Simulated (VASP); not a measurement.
A convergence study with VASP on Al (fcc): one setting is varied, all else stays as given below, so the limit is that of these other settings.

```
CELL_PARAMETERS angstrom
      0.00000     2.02500     2.02500
      2.02500     0.00000     2.02500
      2.02500     2.02500     0.00000
ATOMIC_POSITIONS crystal
  Al 0.00000 0.00000 0.00000
```

The numbers are results of PBE GGA, VASP's PBE PAW potentials (set 64) (plane waves; VASP 6.6.1), not measurements. The tightest run used: 550 eV cut-off, 25×25×25 Γ-centred mesh, tetrahedra with Blöchl corrections, potentials Al.

Question: The settings run are 3×3×3 mesh; 4×4×4 mesh; 5×5×5 mesh; 6×6×6 mesh; 7×7×7 mesh; 8×8×8 mesh; 9×9×9 mesh; 10×10×10 mesh; 11×11×11 mesh; 12×12×12 mesh; 13×13×13 mesh; 14×14×14 mesh; 15×15×15 mesh; 16×16×16 mesh; 17×17×17 mesh; 18×18×18 mesh; 19×19×19 mesh; 20×20×20 mesh; 21×21×21 mesh; 22×22×22 mesh; 23×23×23 mesh; 24×24×24 mesh; 25×25×25 mesh. From which on does the stress (every component) stay within 0.2 GPa of the tightest run?

Answer: From 16×16×16 mesh on: it is off by 0.14 there and by no more than 0.2 in any finer run, while 15×15×15 mesh is off by 0.24.
| setting | E (eV/atom) | pressure (GPa) | irreducible k-points | difference judged (GPa) |
|---|---|---|---|---|
| 3×3×3 mesh | -3.9292 | -2.85 | 4 | 2.10 |
| 4×4×4 mesh | -3.7925 | -0.92 | 8 | 0.18 |
| 5×5×5 mesh | -3.7002 | -1.23 | 10 | 0.48 |
| 6×6×6 mesh | -3.7794 | -1.12 | 16 | 0.37 |
| 7×7×7 mesh | -3.7651 | -1.17 | 20 | 0.43 |
| 8×8×8 mesh | -3.7592 | -1.24 | 29 | 0.49 |
| 9×9×9 mesh | -3.7272 | -1.61 | 35 | 0.86 |
| 10×10×10 mesh | -3.7368 | -1.20 | 47 | 0.45 |
| 11×11×11 mesh | -3.7458 | -0.99 | 56 | 0.24 |
| 12×12×12 mesh | -3.7504 | -0.95 | 72 | 0.20 |
| 13×13×13 mesh | -3.7444 | -1.10 | 84 | 0.35 |
| 14×14×14 mesh | -3.7403 | -1.13 | 104 | 0.38 |
| 15×15×15 mesh | -3.7419 | -0.99 | 120 | 0.24 |
| 16×16×16 mesh | -3.7461 | -0.89 | 145 | 0.14 |
| 17×17×17 mesh | -3.7470 | -0.87 | 165 | 0.12 |
| 18×18×18 mesh | -3.7462 | -0.89 | 195 | 0.14 |
| 19×19×19 mesh | -3.7441 | -0.90 | 220 | 0.15 |
| 20×20×20 mesh | -3.7450 | -0.84 | 256 | 0.09 |
| 21×21×21 mesh | -3.7462 | -0.78 | 286 | 0.03 |
| 22×22×22 mesh | -3.7467 | -0.76 | 328 | 0.01 |
| 23×23×23 mesh | -3.7456 | -0.78 | 364 | 0.03 |
| 24×24×24 mesh | -3.7448 | -0.79 | 413 | 0.04 |
| 25×25×25 mesh | -3.7453 | -0.75 | 455 | 0.00 |

The compound is Al in the fcc structure. The cell was not relaxed at this level.
